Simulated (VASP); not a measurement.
Wanted: the native input for a VASP 6.6.1 run.

```yaml
Task: single point
Functional: PBE
Potentials_or_basis: VASP PAW PBE potentials, release 64 (Mg, C, As)
Cutoff: 520 eV
k_mesh: 6 × 6 × 2
Occupations: fermi-dirac, width 0.02 eV
Spin: no spin polarisation
Dipole_correction: no
Further_INCAR_settings: ALGO = Normal; EDIFF = 1e-07; NBANDS = 16
```

The structure of MgAs2C lies in POSCAR:

```
MgAs2C
1.0
    3.0759791328      0.0000000000      0.0000000000
   -1.5379895664      2.6638760705      0.0000000000
    0.0000000000      0.0000000000      8.7288447403
Mg C As
1 1 2
Direct
    0.3333333333      0.6666666667      0.0804416479
    0.6666666667      0.3333333333      0.5154381519
    0.3333333333      0.6666666667      0.4109542444
    0.6666666667      0.3333333333      0.7431659558
```

The cell was built by a generator and needn't be a form met in nature.

The input as run:

INCAR

```
SYSTEM = MgAs2C
PREC = Accurate ; ENCUT = 520
EDIFF = 1E-7 ; ISMEAR = -1
SIGMA = 0.02 ; LREAL = .False.
LASPH = .True. ; NELM = 100
ALGO = Normal ; ISIF = 2
LWAVE = .False. ; LCHARG = .False.
GGA = PE ; NBANDS = 16
```

KPOINTS

```
regular mesh
0
Gamma
  6 6 2
  0 0 0
```

Potentials or basis: VASP PAW PBE potentials, release 64 (Mg, C, As).

Launch:

```sh
$ cat potpaw_PBE.64/Mg/POTCAR potpaw_PBE.64/C/POTCAR potpaw_PBE.64/As/POTCAR > POTCAR
$ mpirun -np 1 vasp_std > vasp.out
```

It gave:

| Quantity | Value |
| --- | --- |
| Pressure | 2.4 GPa |
| Largest force | 0.400 eV/Å |
| Band gap on the k mesh | none (metal or under the smearing width) |

Caveat: the k mesh is coarse (spacing up to 0.39 Å⁻¹), so the values aren't converged.

Wall time 8.6 s on 1 thread of Intel(R) Xeon(R) 6975P-C (Granite Rapids), on a shared host, peak memory 0.19 GiB.
